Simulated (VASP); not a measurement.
Calculation: PBE GGA, VASP's PBE PAW potentials (set 64) (plane waves; VASP).

VASP ran on this input.

KPOINTS:
```
kpoints
0
Gamma
 1 1 1
0 0 0
```

### POSCAR
```
In36P35
1
   12.7007598485     0.0000000000     0.0000000000
   -6.3503799242    10.9991802183     0.0000000000
    0.0000000000     0.0000000000    13.8962633636
In P
36 35
Direct
  0.2222220000   0.1111110000   0.2501000000
  0.1111110000   0.2222220000   0.0001000000
  0.2222220000   0.1111110000   0.7501000000
  0.1111110000   0.2222220000   0.5001000000
  0.2222220000   0.4444440000   0.2501000000
  0.1111110000   0.5555560000   0.0001000000
  0.2222220000   0.4444440000   0.7501000000
  0.1111110000   0.5555560000   0.5001000000
  0.2222220000   0.7777780000   0.2501000000
  0.1111110000   0.8888890000   0.0001000000
  0.2222220000   0.7777780000   0.7501000000
  0.1111110000   0.8888890000   0.5001000000
  0.5555560000   0.1111110000   0.2501000000
  0.4444440000   0.2222220000   0.0001000000
  0.5555560000   0.1111110000   0.7501000000
  0.4476190000   0.2249400000   0.5023370000
  0.5582480000   0.4467840000   0.2526510000
  0.4444440000   0.5555560000   0.0001000000
  0.5555560000   0.4444440000   0.7501000000
  0.4458530000   0.5599930000   0.4978110000
  0.5555560000   0.7777780000   0.2501000000
  0.4444440000   0.8888890000   0.0001000000
  0.5555560000   0.7777780000   0.7501000000
  0.4444440000   0.8888890000   0.5001000000
  0.8888890000   0.1111110000   0.2501000000
  0.7777780000   0.2222220000   0.0001000000
  0.8888890000   0.1111110000   0.7501000000
  0.7777780000   0.2222220000   0.5001000000
  0.8888890000   0.4444440000   0.2501000000
  0.7777780000   0.5555560000   0.0001000000
  0.8888890000   0.4444440000   0.7501000000
  0.7801670000   0.5554280000   0.5006360000
  0.8888890000   0.7777780000   0.2501000000
  0.7777780000   0.8888890000   0.0001000000
  0.8888890000   0.7777780000   0.7501000000
  0.7777780000   0.8888890000   0.5001000000
  0.2222220000   0.1111110000   0.4374000000
  0.1111110000   0.2222220000   0.1874000000
  0.2222220000   0.1111110000   0.9374000000
  0.1111110000   0.2222220000   0.6874000000
  0.2222220000   0.4444440000   0.4374000000
  0.1111110000   0.5555560000   0.1874000000
  0.2222220000   0.4444440000   0.9374000000
  0.1111110000   0.5555560000   0.6874000000
  0.2222220000   0.7777780000   0.4374000000
  0.1111110000   0.8888890000   0.1874000000
  0.2222220000   0.7777780000   0.9374000000
  0.1111110000   0.8888890000   0.6874000000
  0.5555560000   0.1111110000   0.4374000000
  0.4444440000   0.2222220000   0.1874000000
  0.5555560000   0.1111110000   0.9374000000
  0.4444440000   0.2222220000   0.6874000000
  0.4444440000   0.5555560000   0.1874000000
  0.5555560000   0.4444440000   0.9374000000
  0.4444440000   0.5555560000   0.6874000000
  0.5555560000   0.7777780000   0.4374000000
  0.4444440000   0.8888890000   0.1874000000
  0.5555560000   0.7777780000   0.9374000000
  0.4444440000   0.8888890000   0.6874000000
  0.8888890000   0.1111110000   0.4374000000
  0.7777780000   0.2222220000   0.1874000000
  0.8888890000   0.1111110000   0.9374000000
  0.7777780000   0.2222220000   0.6874000000
  0.8888890000   0.4444440000   0.4374000000
  0.7777780000   0.5555560000   0.1874000000
  0.8888890000   0.4444440000   0.9374000000
  0.7777780000   0.5555560000   0.6874000000
  0.8888890000   0.7777780000   0.4374000000
  0.7777780000   0.8888890000   0.1874000000
  0.8888890000   0.7777780000   0.9374000000
  0.7777780000   0.8888890000   0.6874000000
```

### INCAR
```
# general
SYSTEM  = In36P35
PREC    = Normal
ENCUT   = 400
LREAL   = Auto
LASPH   = .TRUE.
ISYM    = 0

# electronic loop
EDIFF   = 1E-5
NELM    = 100
NELMIN  = 4
ALGO    = Fast
LMAXMIX = 4

# smearing
ISMEAR  = 0
SIGMA   = 0.05

# functional
GGA     = PE

# spin
ISPIN   = 2
NUPDOWN = 1

# ions
IBRION  = 2
NSW     = 60
ISIF    = 2
EDIFFG  = -0.03

# output
LWAVE   = .FALSE.
LCHARG  = .FALSE.
LORBIT  = 10
```

POTCAR, in this order: In P (PBE.64 set). Program: vasp_gam. The INCAR's line for the spin-polarised start is left out here.

The resulting files:

OSZICAR:
```
...
RMM:   5    -0.286654761027E+03   -0.68968E-05   -0.19128E-04   715   0.256E-02    0.137E-02
RMM:   6    -0.286654759313E+03    0.17133E-05   -0.31499E-05   487   0.117E-02
   9 F= -.28665476E+03 E0= -.28665476E+03  d E =-.862944E-02  mag=     1.0000
       N       E                     dE             d eps       ncg     rms          rms(c)
DAV:   1    -0.286654788485E+03   -0.27458E-04   -0.95399E-03   824   0.162E-01    0.522E-02
RMM:   2    -0.286654841052E+03   -0.52567E-04   -0.64790E-04   712   0.503E-02    0.127E-02
RMM:   3    -0.286654854001E+03   -0.12950E-04   -0.13794E-04   743   0.239E-02    0.149E-02
RMM:   4    -0.286654853180E+03    0.82092E-06   -0.17884E-05   445   0.969E-03
  10 F= -.28665485E+03 E0= -.28665485E+03  d E =-.872331E-02  mag=     1.0000
       N       E                     dE             d eps       ncg     rms          rms(c)
DAV:   1    -0.286657655256E+03   -0.28013E-02   -0.23206E-01   712   0.803E-01    0.230E-01
RMM:   2    -0.286658656873E+03   -0.10016E-02   -0.12800E-02   712   0.228E-01    0.637E-02
RMM:   3    -0.286658935189E+03   -0.27832E-03   -0.28878E-03   776   0.108E-01    0.641E-02
RMM:   4    -0.286658920145E+03    0.15044E-04   -0.34533E-04   715   0.425E-02    0.332E-02
RMM:   5    -0.286658933257E+03   -0.13112E-04   -0.18452E-04   715   0.249E-02    0.139E-02
RMM:   6    -0.286658930725E+03    0.25316E-05   -0.27669E-05   458   0.115E-02
  11 F= -.28665893E+03 E0= -.28665893E+03  d E =-.407755E-02  mag=     1.0000
       N       E                     dE             d eps       ncg     rms          rms(c)
DAV:   1    -0.286659086610E+03   -0.15335E-03   -0.58996E-02   760   0.405E-01    0.119E-01
RMM:   2    -0.286659360061E+03   -0.27345E-03   -0.34345E-03   712   0.117E-01    0.322E-02
RMM:   3    -0.286659435030E+03   -0.74969E-04   -0.76804E-04   777   0.557E-02    0.339E-02
RMM:   4    -0.286659430427E+03    0.46032E-05   -0.93331E-05   708   0.220E-02
  12 F= -.28665943E+03 E0= -.28665943E+03  d E =-.457725E-02  mag=     1.0000
       N       E                     dE             d eps       ncg     rms          rms(c)
DAV:   1    -0.286661311958E+03   -0.18769E-02   -0.19265E-01   712   0.720E-01    0.224E-01
RMM:   2    -0.286662237134E+03   -0.92518E-03   -0.11370E-02   712   0.210E-01    0.613E-02
RMM:   3    -0.286662470373E+03   -0.23324E-03   -0.24230E-03   763   0.990E-02    0.566E-02
RMM:   4    -0.286662459847E+03    0.10526E-04   -0.30175E-04   715   0.403E-02    0.296E-02
RMM:   5    -0.286662469092E+03   -0.92456E-05   -0.14382E-04   715   0.227E-02    0.114E-02
RMM:   6    -0.286662467756E+03    0.13363E-05   -0.24640E-05   451   0.106E-02
  13 F= -.28666247E+03 E0= -.28666247E+03  d E =-.303733E-02  mag=     1.0000
       N       E                     dE             d eps       ncg     rms          rms(c)
DAV:   1    -0.286662667573E+03   -0.19848E-03   -0.53034E-02   736   0.378E-01    0.119E-01
RMM:   2    -0.286662938688E+03   -0.27111E-03   -0.32549E-03   712   0.112E-01    0.320E-02
RMM:   3    -0.286663005127E+03   -0.66440E-04   -0.68074E-04   765   0.526E-02    0.311E-02
RMM:   4    -0.286663000960E+03    0.41676E-05   -0.85936E-05   702   0.214E-02
  14 F= -.28666300E+03 E0= -.28666300E+03  d E =-.357053E-02  mag=     1.0000
       N       E                     dE             d eps       ncg     rms          rms(c)
DAV:   1    -0.286664592823E+03   -0.15877E-02   -0.23495E-01   720   0.792E-01    0.242E-01
RMM:   2    -0.286665741027E+03   -0.11482E-02   -0.14101E-02   712   0.233E-01    0.635E-02
RMM:   3    -0.286666029961E+03   -0.28893E-03   -0.29782E-03   762   0.110E-01    0.625E-02
RMM:   4    -0.286666019616E+03    0.10346E-04   -0.36783E-04   714   0.447E-02    0.328E-02
RMM:   5    -0.286666031804E+03   -0.12188E-04   -0.17560E-04   715   0.251E-02    0.128E-02
RMM:   6    -0.286666030302E+03    0.15018E-05   -0.31200E-05   488   0.118E-02
  15 F= -.28666603E+03 E0= -.28666603E+03  d E =-.302934E-02  mag=     1.0000
       N       E                     dE             d eps       ncg     rms          rms(c)
DAV:   1    -0.286665878553E+03    0.15325E-03   -0.55853E-02   736   0.386E-01    0.119E-01
RMM:   2    -0.286666169659E+03   -0.29111E-03   -0.34835E-03   712   0.115E-01    0.309E-02
RMM:   3    -0.286666239900E+03   -0.70242E-04   -0.71533E-04   760   0.542E-02    0.318E-02
RMM:   4    -0.286666236798E+03    0.31018E-05   -0.91720E-05   700   0.222E-02
  16 F= -.28666624E+03 E0= -.28666624E+03  d E =-.323584E-02  mag=     1.0000
       N       E                     dE             d eps       ncg     rms          rms(c)
DAV:   1    -0.286667380607E+03   -0.11407E-02   -0.15210E-01   712   0.629E-01    0.165E-01
RMM:   2    -0.286668071659E+03   -0.69105E-03   -0.81180E-03   712   0.177E-01    0.471E-02
RMM:   3    -0.286668260970E+03   -0.18931E-03   -0.17943E-03   769   0.846E-02    0.507E-02
RMM:   4    -0.286668259627E+03    0.13431E-05   -0.21483E-04   716   0.338E-02    0.295E-02
RMM:   5    -0.286668269136E+03   -0.95088E-05   -0.12049E-04   704   0.201E-02    0.113E-02
RMM:   6    -0.286668267933E+03    0.12036E-05   -0.18006E-05   443   0.924E-03
  17 F= -.28666827E+03 E0= -.28666827E+03  d E =-.203113E-02  mag=     1.0000
       N       E                     dE             d eps       ncg     rms          rms(c)
DAV:   1    -0.286666907743E+03    0.13614E-02   -0.39018E-01   720   0.101E+00    0.265E-01
RMM:   2    -0.286668726873E+03   -0.18191E-02   -0.21157E-02   712   0.286E-01    0.737E-02
RMM:   3    -0.286669200242E+03   -0.47337E-03   -0.45296E-03   769   0.135E-01    0.813E-02
RMM:   4    -0.286669188312E+03    0.11930E-04   -0.54589E-04   715   0.540E-02    0.428E-02
RMM:   5    -0.286669212207E+03   -0.23895E-04   -0.28231E-04   715   0.312E-02    0.172E-02
RMM:   6    -0.286669209301E+03    0.29060E-05   -0.45219E-05   542   0.144E-02
  18 F= -.28666921E+03 E0= -.28666921E+03  d E =-.297250E-02  mag=     1.0000
       N       E                     dE             d eps       ncg     rms          rms(c)
DAV:   1    -0.286670365355E+03   -0.11531E-02   -0.18426E-01   720   0.689E-01    0.194E-01
RMM:   2    -0.286671304863E+03   -0.93951E-03   -0.10784E-02   712   0.201E-01    0.517E-02
RMM:   3    -0.286671540836E+03   -0.23597E-03   -0.22633E-03   759   0.950E-02    0.553E-02
RMM:   4    -0.286671534165E+03    0.66708E-05   -0.27866E-04   720   0.387E-02    0.289E-02
RMM:   5    -0.286671544153E+03   -0.99877E-05   -0.13116E-04   703   0.216E-02    0.110E-02
RMM:   6    -0.286671542934E+03    0.12192E-05   -0.21753E-05   457   0.100E-02
  19 F= -.28667154E+03 E0= -.28667154E+03  d E =-.233363E-02  mag=     1.0000
       N       E                     dE             d eps       ncg     rms          rms(c)
DAV:   1    -0.286671304973E+03    0.23918E-03   -0.13859E-01   712   0.598E-01    0.169E-01
RMM:   2    -0.286672020957E+03   -0.71598E-03   -0.81760E-03   712   0.175E-01    0.447E-02
RMM:   3    -0.286672199326E+03   -0.17837E-03   -0.17085E-03   762   0.825E-02    0.482E-02
RMM:   4    -0.286672193631E+03    0.56951E-05   -0.20736E-04   717   0.334E-02    0.253E-02
RMM:   5    -0.286672201270E+03   -0.76392E-05   -0.10258E-04   690   0.189E-02    0.984E-03
RMM:   6    -0.286672200253E+03    0.10175E-05   -0.16420E-05   440   0.882E-03
  20 F= -.28667220E+03 E0= -.28667220E+03  d E =-.299095E-02  mag=     1.0000
       N       E                     dE             d eps       ncg     rms          rms(c)
DAV:   1    -0.286673210834E+03   -0.10096E-02   -0.11266E-01   720   0.548E-01    0.182E-01
RMM:   2    -0.286673839604E+03   -0.62877E-03   -0.75772E-03   712   0.169E-01    0.452E-02
RMM:   3    -0.286673983880E+03   -0.14428E-03   -0.15394E-03   759   0.791E-02    0.431E-02
RMM:   4    -0.286673974358E+03    0.95227E-05   -0.19677E-04   715   0.326E-02    0.216E-02
RMM:   5    -0.286673979591E+03   -0.52336E-05   -0.86874E-05   685   0.179E-02
  21 F= -.28667398E+03 E0= -.28667398E+03  d E =-.177934E-02  mag=     1.0000
```

### OUTCAR
```
------------------------ aborting loop because EDIFF is reached ----------------------------------------
  FORCE on cell =-STRESS in cart. coord.  units (eV):
  Direction    XX          YY          ZZ          XY          YZ          ZX
  --------------------------------------------------------------------------------------
  Total       11.8839023     12.0736082      0.4136283      0.0695308     -0.0146968      0.0016068
  in kB        9.8080257      9.9645938      0.3413758      0.0573852     -0.0121296      0.0013261
  external PRESSURE =       6.7046651 kB  Pullay stress =       0.0000000 kB
  volume of cell :     1941.28
      direct lattice vectors                 reciprocal lattice vectors
    12.700759849  0.000000000  0.000000000     0.078735447  0.045457933  0.000000000
    -6.350379924 10.999180218  0.000000000     0.000000000  0.090915866  0.000000000
     0.000000000  0.000000000 13.896263364     0.000000000  0.000000000  0.071961791
  FREE ENERGIE OF THE ION-ELECTRON SYSTEM (eV)
  ---------------------------------------------------
  free  energy   TOTEN  =      -286.6739795911 eV

  energy  without entropy=     -286.6739795911  energy(sigma->0) =     -286.67397959

 total charge

# of ion       s       p       d       tot
------------------------------------------
    1        1.174   1.363   0.218   2.755
    2        1.167   1.362   0.218   2.746
    3        1.171   1.356   0.217   2.744
    4        1.168   1.368   0.217   2.754
    5        1.174   1.365   0.218   2.757
    6        1.166   1.358   0.217   2.741
    7        1.171   1.359   0.218   2.748
    8        1.179   1.321   0.207   2.707
    9        1.171   1.358   0.217   2.747
   10        1.166   1.357   0.217   2.740
   11        1.171   1.364   0.219   2.754
   12        1.179   1.324   0.207   2.711
   13        1.174   1.363   0.218   2.754
   14        1.168   1.359   0.218   2.744
   15        1.171   1.353   0.217   2.740
   16        1.217   1.139   0.154   2.511
   17        1.223   1.222   0.181   2.626
   18        1.168   1.363   0.219   2.750
   19        1.176   1.356   0.216   2.749
   20        1.217   1.138   0.154   2.508
   21        1.174   1.363   0.218   2.755
   22        1.166   1.358   0.217   2.741
   23        1.171   1.359   0.218   2.748
   24        1.179   1.320   0.206   2.705
   25        1.172   1.362   0.219   2.752
   26        1.167   1.360   0.218   2.744
   27        1.170   1.372   0.221   2.763
   28        1.168   1.368   0.217   2.753
   29        1.174   1.362   0.218   2.754
   30        1.168   1.360   0.218   2.746
   31        1.171   1.353   0.217   2.741
   32        1.217   1.140   0.154   2.511
   33        1.174   1.362   0.218   2.753
   34        1.167   1.362   0.218   2.747
   35        1.171   1.356   0.217   2.744
   36        1.168   1.367   0.217   2.752
   37        1.040   1.455   0.000   2.495
   38        1.032   1.482   0.000   2.515
   39        1.031   1.479   0.000   2.510
   40        1.032   1.484   0.000   2.515
   41        1.040   1.455   0.000   2.494
   42        1.034   1.478   0.000   2.511
   43        1.031   1.480   0.000   2.511
   44        1.032   1.481   0.000   2.513
   45        1.032   1.479   0.000   2.510
   46        1.034   1.479   0.000   2.512
   47        1.030   1.482   0.000   2.512
   48        1.032   1.481   0.000   2.513
   49        1.040   1.454   0.000   2.494
   50        1.039   1.472   0.000   2.511
   51        1.031   1.478   0.000   2.509
   52        1.033   1.475   0.000   2.508
   53        1.039   1.472   0.000   2.511
   54        1.030   1.482   0.000   2.512
   55        1.033   1.475   0.000   2.508
   56        1.040   1.454   0.000   2.494
   57        1.034   1.478   0.000   2.511
   58        1.031   1.480   0.000   2.511
   59        1.032   1.481   0.000   2.513
   60        1.032   1.477   0.000   2.509
   61        1.032   1.481   0.000   2.514
   62        1.029   1.483   0.000   2.513
   63        1.032   1.483   0.000   2.515
   64        1.040   1.454   0.000   2.494
   65        1.039   1.472   0.000   2.511
   66        1.031   1.478   0.000   2.510
   67        1.033   1.475   0.000   2.508
   68        1.040   1.455   0.000   2.495
   69        1.032   1.482   0.000   2.514
   70        1.031   1.479   0.000   2.510
   71        1.032   1.484   0.000   2.515
--------------------------------------------------
tot         78.526  99.690   7.580 185.795

 magnetization (x)

# of ion       s       p       d       tot
------------------------------------------
    1        0.019   0.001  -0.000   0.019
    2        0.006   0.000  -0.000   0.006
    3        0.010   0.001   0.000   0.011
    4        0.008   0.001  -0.000   0.009
    5        0.018   0.001  -0.000   0.019
    6        0.007   0.000  -0.000   0.007
    7        0.010   0.001   0.000   0.011
    8        0.001   0.003   0.000   0.004
    9        0.015   0.000  -0.000   0.015
   10        0.007   0.000  -0.000   0.007
...
```
(Selected blocks of OUTCAR.)

CONTCAR:
```
In36P35
   1.00000000000000
    12.7007598485000006    0.0000000000000000    0.0000000000000000
    -6.3503799242000003   10.9991802182999994    0.0000000000000000
     0.0000000000000000    0.0000000000000000   13.8962633635999993
  In              P
    36    35
Direct
     0.2188998488519816    0.1098750069799400    0.2516771883734112
     0.1120620689907287    0.2233165906003324    0.9992844798835324
     0.2231608006360393    0.1128097262594388    0.7493245023523368
     0.1097426024080553    0.2215720685114134    0.5021874290370194
     0.2194286407357348    0.4422217523944545    0.2517372710389663
     0.1116692922833996    0.5558022206427845    0.0001716694215283
     0.2230818797648996    0.4446129072568605    0.7490541074641603
     0.1124638490754079    0.5568358394129733    0.5017945380047271
     0.2226412130274108    0.7779010948421249    0.2499692403870972
     0.1109121755546753    0.8892862216946187    0.0001763350093753
     0.2222712444979871    0.7779157714431018    0.7510260931985079
     0.1119239259696060    0.8882814322870015    0.5028239195137861
     0.5578857856363192    0.1101862422914230    0.2520132577783420
     0.4439353493801421    0.2206846795702146    0.0008509195448398
     0.5556587633920702    0.1118093429624230    0.7488080689456124
     0.4480853132633870    0.2312975601686780    0.4993490598089767
     0.5558439229867697    0.4441390577572658    0.2278507444690777
     0.4441568927708745    0.5561031962066872    0.0005486529386965
     0.5556786071736018    0.4445703006349219    0.7543282200005389
     0.4498593123410753    0.5503525927077094    0.4992102339741871
     0.5579935646327085    0.7805030164086338    0.2516621705353440
     0.4444401672439628    0.8885095417154657    0.0003249552613018
     0.5554220200605646    0.7770457105723259    0.7491929931163445
     0.4432983020545911    0.8875588991957416    0.5017891990135050
     0.8891989010596950    0.1116087564623867    0.2488013120919649
     0.7773708228369816    0.2226729232846257    0.9991355803348367
     0.8883845995190206    0.1115924411571776    0.7521250520631885
     0.7781079624474123    0.2217065011682276    0.5014865247575880
     0.8903309952888276    0.4425876113581609    0.2519818303258813
     0.7794176503176519    0.5562018866014221    0.0009486673737295
     0.8885809858253969    0.4449392737042727    0.7490992106447707
     0.7693618599092467    0.5521276162982502    0.4995954179770811
     0.8901689645154270    0.7812689797578669    0.2517087914649594
     0.7771675108194853    0.8882095218237258    0.9994183286803178
     0.8881097597868667    0.7777661704117299    0.7494805465670077
     0.7788317442096623    0.8907089223455830    0.5023401979351420
     0.2237860885300820    0.1132460079734002    0.4385522581849109
     0.1113088032698568    0.2222698957867082    0.1861327230437903
     0.2230412523742578    0.1116817016504891    0.9365862633464382
     0.1100224587379723    0.2220971229220029    0.6881746579187902
     0.2250822830116401    0.4439786445010436    0.4384506804853771
     0.1114239657125642    0.5553948536935238    0.1873019689059434
     0.2235351931589646    0.4454664158607109    0.9361410115565807
     0.1115957556090230    0.5559939442676241    0.6877443627334714
     0.2221482813180338    0.7778159680196655    0.4368495125638400
     0.1112182849392292    0.8888698445995385    0.1872927025584170
     0.2222208794285081    0.7781003984514462    0.9377134219331349
     0.1113796716625461    0.8894852882553997    0.6885846045030467
     0.5552679849896988    0.1135441784345366    0.4387136516061039
     0.4425204704089141    0.2181958871335448    0.1896175987793838
     0.5547231211579768    0.1107121382730005    0.9362786586504861
     0.4456536727533317    0.2246943224047822    0.6858465774667082
     0.4426832543334838    0.5571701647193037    0.1890684531353155
     0.5559016120565908    0.4442912237064949    0.9409482040667114
     0.4455818632437613    0.5545232379523591    0.6858666641758161
     0.5562952536139807    0.7750447616325268    0.4384442173366993
     0.4452047516224945    0.8889406011607749    0.1873972759921128
     0.5548843895336127    0.7768319441233312    0.9362582573524824
     0.4442651633786340    0.8886314084224498    0.6877232680674715
     0.8888814442013622    0.1114013577267507    0.4361160632186005
     0.7779023568139202    0.2225436070656790    0.1861388301060742
     0.8889062140239629    0.1113198411135591    0.9381308839046947
     0.7780396546319287    0.2225896468279377    0.6874906300967749
     0.8865451012585738    0.4445851668356532    0.4387386431016114
     0.7818306083486762    0.5576351783209250    0.1896405440540030
     0.8893668641379040    0.4454538745565566    0.9364344996565158
     0.7758247233787310    0.5550960758281394    0.6861238402402857
     0.8869391905268773    0.7763338300500057    0.4386780050058466
     0.7781536233720321    0.8893491184077056    0.1862097470828366
     0.8885204401950580    0.7770831712909784    0.9366534349189304
     0.7779070249981523    0.8899708011414811    0.6883161749630989
```

The supercell is sampled at Γ alone, which is coarse: total energies, pressure and levels can be off, energies of defects by several tenths of an eV. The run has a spin-polarised start.

The cell is a supercell with a defect, built from a database entry that may be metastable or hypothetical: vac_P.
